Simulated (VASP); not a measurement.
Computed with PBE GGA, VASP's PBE PAW potentials (set 64) (plane waves; VASP).

A VASP calculation is set up with these files.

KPOINTS:
```
Automatic
0
gamma
 10 10 10
0 0 0
```

**POSCAR**
```
Yb
1
    0.0000000000     2.7400000000     2.7400000000
    2.7400000000     0.0000000000     2.7400000000
    2.7400000000     2.7400000000     0.0000000000
Yb
1
Direct
  0.0000000000   0.0000000000   0.0000000000
```

### INCAR
```
ALGO=Normal
EDIFF=1E-6
ENCUT=400
GGA=PE
ISIF=2
ISMEAR=0
LASPH=.TRUE.
LCHARG=.FALSE.
LMAXMIX=6
LREAL=.FALSE.
LWAVE=.FALSE.
NELM=100
PREC=Accurate
SIGMA=0.05
SYSTEM=Yb
```

POTCAR, in this order: Yb_2 (PBE.64 set). Program: vasp_std.

The resulting files:

File OSZICAR:
```
       N       E                     dE             d eps       ncg     rms          rms(c)
DAV:   1     0.190269589451E+01    0.19027E+01   -0.38924E+03   808   0.710E+02
DAV:   2    -0.142919729193E+01   -0.33319E+01   -0.33060E+01   944   0.439E+01
DAV:   3    -0.144960973130E+01   -0.20412E-01   -0.20296E-01  1096   0.386E+00
DAV:   4    -0.144968070305E+01   -0.70972E-04   -0.70967E-04  1024   0.163E-01
DAV:   5    -0.144968078149E+01   -0.78436E-07   -0.78377E-07  1032   0.472E-03    0.754E+00
DAV:   6    -0.145818647433E+01   -0.85057E-02   -0.11685E-03   912   0.320E-01    0.452E+00
DAV:   7    -0.146306206913E+01   -0.48756E-02   -0.25368E-03   952   0.496E-01    0.516E-02
DAV:   8    -0.146307574434E+01   -0.13675E-04   -0.59234E-05   848   0.748E-02    0.152E-02
DAV:   9    -0.146307869999E+01   -0.29556E-05   -0.64925E-06  1064   0.254E-02    0.350E-03
DAV:  10    -0.146307769181E+01    0.10082E-05   -0.24785E-06   776   0.125E-02    0.286E-03
DAV:  11    -0.146307775121E+01   -0.59401E-07   -0.80479E-08   440   0.258E-03
   1 F= -.14630778E+01 E0= -.14620531E+01  d E =-.204939E-02
```

File OUTCAR:
```
------------------------ aborting loop because EDIFF is reached ----------------------------------------
  FORCE on cell =-STRESS in cart. coord.  units (eV):
  Direction    XX          YY          ZZ          XY          YZ          ZX
  --------------------------------------------------------------------------------------
  Total       -0.1128198     -0.1128198     -0.1128198      0.0000000      0.0000000      0.0000000
  in kB       -4.3935359     -4.3935359     -4.3935359      0.0000000      0.0000000      0.0000000
  external PRESSURE =      -4.3935359 kB  Pullay stress =       0.0000000 kB
  volume of cell :       41.14
      direct lattice vectors                 reciprocal lattice vectors
     0.000000000  2.740000000  2.740000000    -0.182481752  0.182481752  0.182481752
     2.740000000  0.000000000  2.740000000     0.182481752 -0.182481752  0.182481752
     2.740000000  2.740000000  0.000000000     0.182481752  0.182481752 -0.182481752
 POSITION                                       TOTAL-FORCE (eV/Angst)
 -----------------------------------------------------------------------------------
      0.00000      0.00000      0.00000         0.000000      0.000000     -0.000000
 -----------------------------------------------------------------------------------
    total drift:                               -0.000000     -0.000000     -0.000000
  FREE ENERGIE OF THE ION-ELECTRON SYSTEM (eV)
  ---------------------------------------------------
  free  energy   TOTEN  =        -1.4630777512 eV

  energy  without entropy=       -1.4610283582  energy(sigma->0) =       -1.46205305
```
(Selected blocks of OUTCAR.)

The filled 4f shell of divalent Yb is frozen in the core of the potential, so the 4f levels, which lie a little below the Fermi level in the real metal, are missing from the bands.

The compound is Yb in the fcc structure. The cell was not relaxed at this level. The run is one of a series of settings (ISMEAR = 0, SIGMA = 0.05 against the base run), some of them coarse on purpose.
